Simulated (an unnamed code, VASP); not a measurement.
# Cross-check of PbS between VASP and the unnamed code

One calculation is typed for both programs; each brings its own data sets. How far apart do they land? The cell is taken from a series of runs on this material, whose earlier steps may have relaxed, scaled, displaced or heated it; both programs get it as it stands.

Main program and level: unnamed code; plane waves, with VASP 6.6.1 beside it; PBEsol.

### Step 1. Set-up

The cell holds 4 atoms: 2 Pb and 2 S. Cell: a = 4.168 Å, b = 4.168 Å, c = 29.740 Å, α = 90.0°, β = 90.0°, γ = 90.0°. Vacuum lies along c.

### Step 2. The unnamed code: zone-centre phonons, PBEsol

The unnamed code runs on its default PAW (the set named soft_2) files.

Second derivatives magnify differences that forces hide, and they need a tight electronic threshold.

input.yaml

```yaml
crystal:
  lattice:
    - [2.9472499588, 2.9472499588, 0.0]
    - [-2.9472499588, 2.9472499588, 0.0]
    - [0.0, 0.0, 29.74000956]
  atoms:
    - { symbol: Pb, position: [0.0, 0.0, 0.2213236739] }
    - { symbol: Pb, position: [0.5, 0.5, 0.315663376] }
    - { symbol: S, position: [0.5, 0.5, 0.2261371633] }
    - { symbol: S, position: [0.0, 0.0, 0.3108498867] }
  periodic: [true, true, false]
kpoints:
  mp_grid: { grid: [8, 8, 1] }
hamiltonian:
  xc: pbesol
scf:
  occupations: { method: fixed }
output:
  eigenvalues: true
phonons:
  method: dfpt
  dielectric: true
```

The run is started by

```
dft run input.yaml --threads 8 --pin off --max-ram 14336MiB --backend cpu --events-out ev --progress --plain --runs-dir out
```

Numbers of over 12 decimals in the logs are rounded to 6 here.

The log of the run:

```text
Warning: phonons.dielectric: true without phonons.rigid_motions: the static dielectric tensor ε⁰ will be withheld (ε∞, Z* and the rows of modes are given); for a crystal or a slab, whose only rigid motions are the translations, set phonons.rigid_motions: translations
Warning: crystal.symmetry: narrowed to the stabiliser of the run's FFT grids — unitary ops 16 → 8. A phonons.method: dfpt run fills in the rows of the dynamical matrix that it does not solve by its symmetry operations, which is exact only for operations that map its FFT grids onto themselves: filled in by any other, the frequencies could depend on the order in which like atoms are typed, or, by more than the grids' own error, on where the crystal sits among the grids' points. Excluded: 8 operations. The run can therefore solve more perturbations, solve them on more k-points, or both, and cost more. [rest of the remark cut]
Engine: dft, aarch64-unknown-linux-gnu
Pseudopotentials: kind: paw
Pseudopotential: Pb, paw, valence charge 14, recommended cutoff 420 eV (normal), Pb.paw
Pseudopotential: S, paw, valence charge 6, recommended cutoff 420 eV (normal), S.paw
Functional definition: PBEsol
  exchange = pbesol_x
  correlation = pbesol_c
Crystal: 4 atoms, lattice volume = 516.660 Å³
Basis set: ecut = 420 eV, 10027 PW (Γ), exchange–correlation on 60×60×400 points (8 copies of the dense FFT grid, shifted against one another)
Bands: 24, of which v1, the nominal top of the filled ones, is band 20 counted from 1 (19 counted from 0)
Symmetry: 16 space group operations
k-points: 21 of 64 (irreducible under 2 space group operations, time reversal used)
Non-local potential: Pb, projectors of the file, l = 0: 2, l = 1: 2, l = 2: 2, l = 3: 2
Non-local potential: S, projectors of the file, l = 0: 2, l = 1: 2, l = 2: 2
PAW form: soft (Blöchl's): semilocal exchange-correlation on the pseudo side does not see the compensation charge
PAW frozen core: Pb, regenerated for the run's functional, and the local potential with it (the file was generated under x = pbe(κ = 0.804, μ = 0.219515), c = pbe(β = 0.066725))
PAW frozen core: S, regenerated for the run's functional, and the local potential with it (the file was generated under x = pbe(κ = 0.804, μ = 0.219515), c = pbe(β = 0.066725))
PAW one-centre angular grid: Pb, 590 points (default); XC on 64 Gauss nodes
PAW one-centre angular grid: S, 110 points (default); XC on 64 Gauss nodes
Initial density: superposition of atomic densities (neutral atoms: chi_scale 0, normalization atom), corrected by the library's trained network
Initial wavefunctions: pseudopotential atomic-orbital guess
Functional: x = pbesol(κ = 0.804, μ = 0.123457), c = pbesol(β = 0.046)
SCF iter   1: F=—  HF=-25281.477243 eV  |F-HF|=—  |Δ(HF+E_count)|=         —  Δρ=1.73e-3  dr2=4.26e-2  ethr=1.77e-3  ⟨swp⟩=7.4  Hψ=2770  notcnv=0  defer=32
preconditioner: auto → Resta (q_TF=auto, 1.781 Å⁻¹)  ε∞=1.6  [insulator: Δε(μ)=1.687 eV  Ē_g=13.878 eV  n_scr=52 (ndim 8)  ℏωp=10.3 eV  f_vac=0.760  ε∞_Penn≈1.6  vacuum switching on, ρ_ref=1.4e-2 e/Å³]
SCF iter   2: F=—  HF=-25281.468097 eV  |F-HF|=—  |Δ(HF+E_count)|=   9.15e-3  Δρ=6.93e-4  dr2=4.32e-3  ethr=1.07e-4  ⟨swp⟩=4.4  Hψ=1234  notcnv=0  defer=42
SCF iter   3: F=—  HF=-25281.467488 eV  |F-HF|=—  |Δ(HF+E_count)|=   6.09e-4  Δρ=2.44e-4  dr2=8.25e-4  ethr=1.08e-5  ⟨swp⟩=3.7  Hψ=1170  notcnv=0  defer=42
SCF iter   4: F=—  HF=-25281.467415 eV  |F-HF|=—  |Δ(HF+E_count)|=   7.31e-5  Δρ=5.82e-5  dr2=2.15e-5  ethr=2.06e-6  ⟨swp⟩=3.0  Hψ=920  notcnv=0  defer=42
SCF iter   5: F=—  HF=-25281.467431 eV  |F-HF|=—  |Δ(HF+E_count)|=   1.60e-5  Δρ=2.21e-5  dr2=4.17e-6  ethr=5.36e-8  ⟨swp⟩=3.4  Hψ=1157  notcnv=0  defer=42
SCF iter   6: F=—  HF=-25281.467434 eV  |F-HF|=—  |Δ(HF+E_count)|=   3.36e-6  Δρ=9.99e-6  dr2=1.30e-6  ethr=1.04e-8  ⟨swp⟩=2.9  Hψ=1081  notcnv=0  defer=42
SCF iter   7: F=—  HF=-25281.467463 eV  |F-HF|=—  |Δ(HF+E_count)|=   2.89e-5  Δρ=1.98e-6  dr2=3.87e-8  ethr=3.26e-9  ⟨swp⟩=3.2  Hψ=1004  notcnv=0  defer=42
SCF iter   8: F=—  HF=-25281.467463 eV  |F-HF|=—  |Δ(HF+E_count)|=   2.23e-8  Δρ=4.45e-7  dr2=8.31e-10  ethr=9.69e-11  ⟨swp⟩=3.1  Hψ=1115  notcnv=0  defer=42
SCF iter   9: F=-25281.467463 eV  HF=-25281.467463 eV  |F-HF|=1.82e-11  |Δ(HF+E_count)|=   1.54e-9  Δρ=9.77e-8  dr2=4.23e-11  ethr=1.00e-12  ⟨swp⟩=20.9  Hψ=5463  notcnv=0
the search or the solves at the SCF's close seem to have found levels that the self-consistency loop had missed (the run counts 1). By its estimate they hold under 1e-12 electrons; where the run keeps them, the occupations were computed again with them
SCF 1 converged in 9 iterations: F = -25281.467463 eV  dr2 = 4.23e-11
  greatest PAW one-centre occupation: 0.981 electrons in one spin orbital (limit 2), on the Pb atom at site 1 (counted from 0), in its partial waves of l = 2
DFPT response loops at Γ: preconditioner auto → none (the input reference at scf.mixing.eps_inf says where Resta's filter doesn't serve); β = 0.50; Broyden in place of MSR1
── the response to a field inside a basis, on 8×8×1 k-points: an SCF that follows is theirs, and a resumed run solves both again ──
Bands: 21, of which v1, the nominal top of the filled ones, is band 20 counted from 1 (19 counted from 0)
k-points: 10 of 64 (irreducible under 8 space group operations)
Initial density: handed on by an earlier stage of this run
Initial wavefunctions: pseudopotential atomic-orbital guess (no wavefunctions were taken with the density)
Eigensolver: Dense (10 Hₖ)
SCF iter   1: F=—  HF=-25281.458697 eV  |F-HF|=—  |Δ(HF+E_count)|=         —  Δρ=5.47e-5  dr2=4.35e-6  ethr=1.00e-1
preconditioner: auto → Resta (q_TF=auto, 1.781 Å⁻¹)  ε∞=1.6  [insulator: Δε(μ)=1.996 eV  Ē_g=12.903 eV  n_scr=52 (ndim 8)  ℏωp=10.3 eV  f_vac=0.762  ε∞_Penn≈1.6  vacuum switching on, ρ_ref=1.2e-2 e/Å³]
SCF iter   2: F=—  HF=-25281.458699 eV  |F-HF|=—  |Δ(HF+E_count)|=   2.21e-6  Δρ=2.61e-5  dr2=8.13e-7  ethr=1.09e-8
SCF iter   3: F=—  HF=-25281.458700 eV  |F-HF|=—  |Δ(HF+E_count)|=   9.91e-7  Δρ=7.62e-6  dr2=2.07e-7  ethr=2.03e-9
SCF iter   4: F=-25281.458700 eV  HF=-25281.458700 eV  |F-HF|=5.86e-10  |Δ(HF+E_count)|=   3.01e-8  Δρ=1.21e-6  dr2=5.43e-9  ethr=5.17e-10
SCF 1 converged in 4 iterations: F = -25281.458700 eV  dr2 = 5.43e-9
DFPT response loops at Γ: mixed as the last ones told, above
SCF converged after 9 iterations
Free energy (F): -25281.467463 eV
Harris-Foulkes:  -25281.467463 eV  (|F-HF|=1.82e-11)
Internal energy: -25281.467463 eV  (E = F + TS)
E sigma→0 (E₀):  -25281.467463 eV
Fermi energy:    -4.474596 eV
--- Per-component energies (eV) ---
  E_band       = -601.149536
  E_kinetic    = 788.129317
  E_local      = -50505.551013  (includes V_loc(G=0)·N_el)
  E_nonlocal   = 761.753807
  E_hartree    = 24734.827952
  E_xc         = -630.332842
  E_vxc        = -439.898484  (∫ρ·V_xc dr)
  E_paw        = -21676.568984  (= ΣΔE_a)
  E_vpaw       = -675.239818  (= ΣTr[D̂ρ^β])
  E_aug_tail   = 0.000096  (compensation charges beyond the density's cutoff)
  E_ewald      = 21246.026073
  E_core_change = 0.248132  (= ΣΔE_core)
  E_smearing   = -0.000000  (= −TS)
  E_closure    = 0.000000  (closes the sum)
  Σ components = -25281.467463   (vs F -25281.467463, Δ=0.00e0)
--- Band table (eV; the first three rows and the last of 21) ---
  k-point 0: bands = [... 16 lower, -7.2121, -6.0832, -6.0832, -4.8321, -2.5697, -0.5093 (-0.5118°), 0.1533, 0.1684]
  k-point 1: bands = [... 16 lower, -7.0074, -5.9817, -5.7789, -4.8818, -2.5094, -0.4817 (-0.4826°), -0.1419, 0.1747]
  k-point 2: bands = [... 16 lower, -6.5331, -5.7287, -5.1083, -5.0630, -2.2782, -1.6680, -0.7432, -0.5063]
  k-point 20: bands = [... 16 lower, -7.5365, -7.5365, -6.0559, -6.0559, -0.3916, -0.3916, 0.7265, 0.7265]
  ° read free of the cell's end (the report's vacuum.weakly_bound_levels)
--- Phonons (Γ-DFPT): 8 representative perturbations + reference, on 21 of 64 k-points (Σ response iterations 41) ---
  ASR residual: 9.478e-5 → 0.000e0 eV/Å²; symmetrization residual: 3.857e-5 eV/Å²
  The last average, over the group as it would stand without the narrowing to the FFT grids, took up to 1.788e-5 eV/Å² of the zone centre's force constants
  ASR residual per site (eV/Å²): 4.00e-5 7.57e-5 9.48e-5 7.53e-5
  Γ frequencies (cm⁻¹): 0.00 0.00 0.00 37.03 37.03 60.87 64.50 64.50 152.84 152.84 212.10 267.56
  ε∞ (high-frequency dielectric tensor):
        3.937728    -0.000000     0.000000
       -0.000000     3.937728    -0.000000
        0.000000    -0.000000     1.178634
  α∞ (the layer's polarisability for a field applied outside it; Å, Gaussian; ε∞ is over the cell's 29.740 Å):
        6.952529    -0.000000     0.000000
       -0.000000     6.952529    -0.000000
        0.000000    -0.000000     0.422762
  ε⁰ (static dielectric tensor): not given — the deck does not say what the cell's rigid motions are, and on a molecule in a box or a wire the rigid rotations would enter the sum over the modes at Γ. For a crystal or a slab, whose only rigid motions are the translations, set phonons.rigid_motions: translations.
  Born effective charges Z* (e; rows j = field, columns β = displacement):
    site 0:
         4.59093   -0.00000    0.00000
         0.00000    4.59093   -0.00000
         0.00000   -0.00000    0.29737
    site 1:
         4.59093   -0.00000   -0.00000
        -0.00000    4.59093    0.00000
        -0.00000   -0.00000    0.29737
    site 2:
        -4.59093    0.00000    0.00000
        -0.00000   -4.59093   -0.00000
         0.00000   -0.00000   -0.29737
    site 3:
        -4.59093    0.00000    0.00000
        -0.00000   -4.59093    0.00000
         0.00000    0.00000   -0.29737
  Z* charge neutrality: 2.207e-2 e pre-enforcement
  solved inside a basis spanned on kpoints, on 8×8×1 k-points, its susceptibility summed on 16×16×2: ε∞ is read to err by 1.5e-2, Z* by 3.3e-2 e (field_mesh: kpoints solves on kpoints); Z* is corrected for what the basis lacks
  optical modes at Γ without the LO–TO term, one row a degenerate level:
      ω (cm⁻¹)  modes    IR ((D/Å)²/amu)
         37.03      2             0.0000
         60.87      1             0.0000
         64.50      2            70.0551
        152.84      2             0.0000
        212.10      1             0.0000
        267.56      1             0.1470
```

It took 2.4 min on 8 threads of Arm Neoverse N1, shared host; peak memory 2 GiB.

In the SCF lines HF is the Harris–Foulkes energy and dr2 the Hartree energy of the density residual, in eV; the loop may stop once dr2 is under the threshold and the program's other checks hold. Hψ counts applications of the Hamiltonian.

(Part 1 of 3 ends here.)

[Lines on the potential files, build, host, timing and source positions are cut from VASP's logs without a mark.]

[Logs are printed without paths, hosts, clocks, repeated set-up lines and the standing remarks that a program may print on its own settings, such as how far it seeks lower states.]

[Hosts, paths, dates, database ids (printed as entryN), source tags and the programs' standing remarks are cut or masked in the printed files.]

[VASP runs that did not converge can be left out without a line of their own.]
